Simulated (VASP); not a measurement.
Method: LDA (Ceperley-Alder, Perdew-Zunger), VASP's LDA PAW potentials (set 64) (plane waves; VASP).

A VASP calculation is set up with these files.

**INCAR**
```
EDIFFG = -0.03
ALGO = Fast   # Davidson, then RMM-DIIS
SIGMA = 0.05   # width (eV)
LREAL = F   # projection in real space or not
NSW = 20   # most ionic steps
LCHARG = F
NELM = 100   # most electronic steps
ENCUT = 400   # plane-wave cut-off (eV)
IBRION = 2
ISIF = 2   # forces and stress, cell fixed
ISMEAR = 0   # Gaussian
LWAVE = F
LASPH = T
EDIFF = 1E-5
LMAXMIX = 4   # l cut-off of mixed one-centre charges
NELMIN = 4
SYSTEM = ZrS2
PREC = Normal
```

File POSCAR:
```
ZrS2
1
    3.6000001189     0.0000000000     0.0000000000
   -1.8000000595     3.1176915777     0.0000000000
    0.0000000000     0.0000000000     5.6531005982
Zr S
1 2
Direct
  0.0000000000   0.0000000000   0.0000000000
  0.3333330000   0.6666670000   0.2500000000
  0.6666670000   0.3333330000   0.7500000000
```

**KPOINTS**
```
Automatic mesh
0
Gamma
9 9 5
```

POTCAR, in this order: Zr_sv S (LDA.64 set). Program: vasp_std.

Output of the run:

File OSZICAR:
```
       N       E                     dE             d eps       ncg     rms          rms(c)
DAV:   1     0.148365205632E+03    0.14837E+03   -0.10751E+04  1600   0.115E+03
DAV:   2    -0.173117111889E+02   -0.16568E+03   -0.16362E+03  2056   0.290E+02
DAV:   3    -0.251504121357E+02   -0.78387E+01   -0.78272E+01  2792   0.604E+01
DAV:   4    -0.252981229130E+02   -0.14771E+00   -0.14769E+00  2288   0.729E+00
DAV:   5    -0.253013400130E+02   -0.32171E-02   -0.32170E-02  2576   0.875E-01    0.192E+01
RMM:   6    -0.233887369507E+02    0.19126E+01   -0.44732E+00  1726   0.121E+01    0.895E+00
RMM:   7    -0.233901545805E+02   -0.14176E-02   -0.22236E+00  1931   0.719E+00    0.355E+00
RMM:   8    -0.233891991908E+02    0.95539E-03   -0.46682E-01  1827   0.467E+00    0.127E+00
RMM:   9    -0.233795478003E+02    0.96514E-02   -0.25002E-01  2028   0.280E+00    0.720E-01
RMM:  10    -0.233772108624E+02    0.23369E-02   -0.63206E-02  2122   0.140E+00    0.404E-01
RMM:  11    -0.233789661811E+02   -0.17553E-02   -0.25687E-02  2345   0.675E-01    0.348E-01
RMM:  12    -0.233787380700E+02    0.22811E-03   -0.54579E-03  2264   0.435E-01    0.194E-01
RMM:  13    -0.233785690648E+02    0.16901E-03   -0.31439E-03  2166   0.434E-01    0.110E-01
RMM:  14    -0.233786294073E+02   -0.60343E-04   -0.89393E-04  2287   0.190E-01    0.464E-02
RMM:  15    -0.233786609232E+02   -0.31516E-04   -0.36587E-04  2039   0.880E-02    0.375E-02
RMM:  16    -0.233786773220E+02   -0.16399E-04   -0.12277E-04  1823   0.557E-02    0.509E-02
RMM:  17    -0.233786724503E+02    0.48717E-05   -0.49595E-05  1604   0.527E-02
   1 F= -.23378672E+02 E0= -.23378672E+02  d E =-.233787E+02
       N       E                     dE             d eps       ncg     rms          rms(c)
DAV:   1    -0.233908000373E+02   -0.12123E-01   -0.11609E+00  1888   0.517E+00    0.702E-01
RMM:   2    -0.233928642253E+02   -0.20642E-02   -0.30912E-02  1627   0.110E+00    0.305E-01
RMM:   3    -0.233932270281E+02   -0.36280E-03   -0.50024E-03  1839   0.451E-01    0.176E-01
RMM:   4    -0.233932822535E+02   -0.55225E-04   -0.93084E-04  1885   0.178E-01    0.753E-02
RMM:   5    -0.233932920118E+02   -0.97583E-05   -0.17618E-04  1855   0.690E-02    0.129E-02
RMM:   6    -0.233932956765E+02   -0.36646E-05   -0.43019E-05  1419   0.333E-02
   2 F= -.23393296E+02 E0= -.23393296E+02  d E =-.146232E-01
       N       E                     dE             d eps       ncg     rms          rms(c)
DAV:   1    -0.233947655066E+02   -0.14735E-02   -0.50995E-01  1648   0.343E+00    0.501E-01
RMM:   2    -0.233959060556E+02   -0.11405E-02   -0.15672E-02  1630   0.807E-01    0.195E-01
RMM:   3    -0.233961132104E+02   -0.20715E-03   -0.26780E-03  1799   0.335E-01    0.127E-01
RMM:   4    -0.233961368812E+02   -0.23671E-04   -0.48778E-04  1855   0.129E-01    0.675E-02
RMM:   5    -0.233961413504E+02   -0.44692E-05   -0.11108E-04  1763   0.527E-02    0.117E-02
RMM:   6    -0.233961421030E+02   -0.75253E-06   -0.22988E-05  1136   0.277E-02
   3 F= -.23396142E+02 E0= -.23396142E+02  d E =-.174697E-01
```

OUTCAR:
```
------------------------ aborting loop because EDIFF is reached ----------------------------------------
  FORCE on cell =-STRESS in cart. coord.  units (eV):
  Direction    XX          YY          ZZ          XY          YZ          ZX
  --------------------------------------------------------------------------------------
  Total       -0.0921892     -0.0921892     -0.0211007      0.0000000      0.0000000      0.0000000
  in kB       -2.3279203     -2.3279203     -0.5328243      0.0000000      0.0000000      0.0000000
  external PRESSURE =      -1.7295550 kB  Pullay stress =       0.0000000 kB
  volume of cell :       63.45
      direct lattice vectors                 reciprocal lattice vectors
     3.600000119  0.000000000  0.000000000     0.277777769  0.160375068  0.000000000
    -1.800000060  3.117691578  0.000000000     0.000000000  0.320750137  0.000000000
     0.000000000  0.000000000  5.653100598     0.000000000  0.000000000  0.176894075
 POSITION                                       TOTAL-FORCE (eV/Angst)
 -----------------------------------------------------------------------------------
      0.00000      0.00000      0.00000        -0.000000      0.000000      0.000000
     -0.00000      2.07846      1.45068         0.000000      0.000000      0.002360
      1.80000      1.03923      4.20242        -0.000000     -0.000000     -0.002360
 -----------------------------------------------------------------------------------
    total drift:                               -0.000000     -0.000000      0.000000
  FREE ENERGIE OF THE ION-ELECTRON SYSTEM (eV)
  ---------------------------------------------------
  free  energy   TOTEN  =       -23.3961421030 eV

  energy  without entropy=      -23.3961421030  energy(sigma->0) =      -23.39614210

 reached required accuracy - stopping structural energy minimisation
```
(Selected blocks of OUTCAR.)

### CONTCAR
```
ZrS2
   1.00000000000000
     3.6000001189000002    0.0000000000000000    0.0000000000000000
    -1.8000000595000001    3.1176915777000000    0.0000000000000000
     0.0000000000000000    0.0000000000000000    5.6531005982000000
  Zr              S
     1     2
Direct
     0.0000000000000000    0.0000000000000000    0.0000000000000000
     0.3333330000000032    0.6666669999999968    0.2566165595592960
     0.6666669999999968    0.3333330000000032    0.7433834404407041
```

**OUTCAR**
```
 val. band max:        5.4942889857   @ k =   0.0000   0.0000   0.0000

 cond. band min:       6.0048294492   @ k =   0.0000   0.4444   0.4000


 Fermi energy:         5.7887601673

 k-point     1 :       0.0000    0.0000    0.0000
  band No.  band energies     occupation
      1     -43.2676      2.00000
      2     -21.5303      2.00000
      3     -21.3489      2.00000
      4     -21.3488      2.00000
      5      -7.6586      2.00000
      6      -5.8818      2.00000
      7       0.4164      2.00000
      8       2.3992      2.00000
      9       2.3992      2.00000
     10       5.2523      2.00000
     11       5.2523      2.00000
     12       5.4943      2.00000
     13       6.7851      0.00000
     14       6.7852      0.00000
     15       7.4810      0.00000
     16      10.1441      0.00000

 k-point     2 :       0.1111    0.0000    0.0000
  band No.  band energies     occupation
      1     -43.2646      2.00000
      2     -21.5216      2.00000
      3     -21.3890      2.00000
      4     -21.3574      2.00000
      5      -7.5170      2.00000
      6      -5.9243      2.00000
      7       0.6061      2.00000
      8       2.2801      2.00000
      9       2.4826      2.00000
     10       4.3859      2.00000
     11       4.8647      2.00000
     12       5.4330      2.00000
     13       6.8624      0.00000
     14       7.2140      0.00000
     15       7.6341      0.00000
     16       9.8613      0.00000

 k-point     3 :       0.2222    0.0000    0.0000
  band No.  band energies     occupation
      1     -43.2569      2.00000
      2     -21.5019      2.00000
      3     -21.4865      2.00000
      4     -21.3789      2.00000
      5      -7.1415      2.00000
      6      -6.0272      2.00000
      7       1.1136      2.00000
      8       2.1118      2.00000
      9       2.6617      2.00000
     10       2.9544      2.00000
     11       4.3193      2.00000
     12       4.9519      2.00000
     13       6.6444      0.00000
...
```

The compound is ZrS2 in the 1T layered structure. This run relaxes the ions in a fixed cell. Symmetry was kept, so distortions that lower it aren't found.
